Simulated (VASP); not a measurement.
All values below come from revPBE GGA, VASP's PBE PAW potentials (set 64) (plane waves; VASP).

The input files of a VASP run:

KPOINTS:
```
kpoints
0
gamma
 14 14 14
0 0 0
```

**INCAR**
```
ALGO = Normal
EDIFF = 1E-7
ENCUT = 520
GGA = RE
ISIF = 2
ISMEAR = 1
LASPH = .TRUE.
LCHARG = .FALSE.
LMAXMIX = 6
LREAL = .FALSE.
LWAVE = .FALSE.
NELM = 100
PREC = Accurate
SIGMA = 0.1
SYSTEM = TaC
```

POSCAR:
```
TaC
1
    0.0000000000     2.2905004169     2.2905004169
    2.2905004169     0.0000000000     2.2905004169
    2.2905004169     2.2905004169     0.0000000000
Ta C
1 1
Direct
  0.0000000000   0.0000000000   0.0000000000
  0.5000000000   0.5000000000   0.5000000000
```

POTCAR, in this order: Ta_pv C (PBE.64 set). Program: vasp_std.

### Question
What will the output report for the number of irreducible k-points (NKPTS), largest plane-wave count, number of space-group operations, FFT grid (NGX, NGY, NGZ)?

### Answer

The number of irreducible k-points (NKPTS) is 104. The largest plane-wave count is 659, the number of space-group operations is 48 and the FFT grid (NGX, NGY, NGZ) is 24 × 24 × 24.

The compound is TaC in the rock salt structure. This cell is one point of a volume scan, at 1.06 of the reference volume. The electron count is odd and the run is not spin-polarised, which forces a metal.
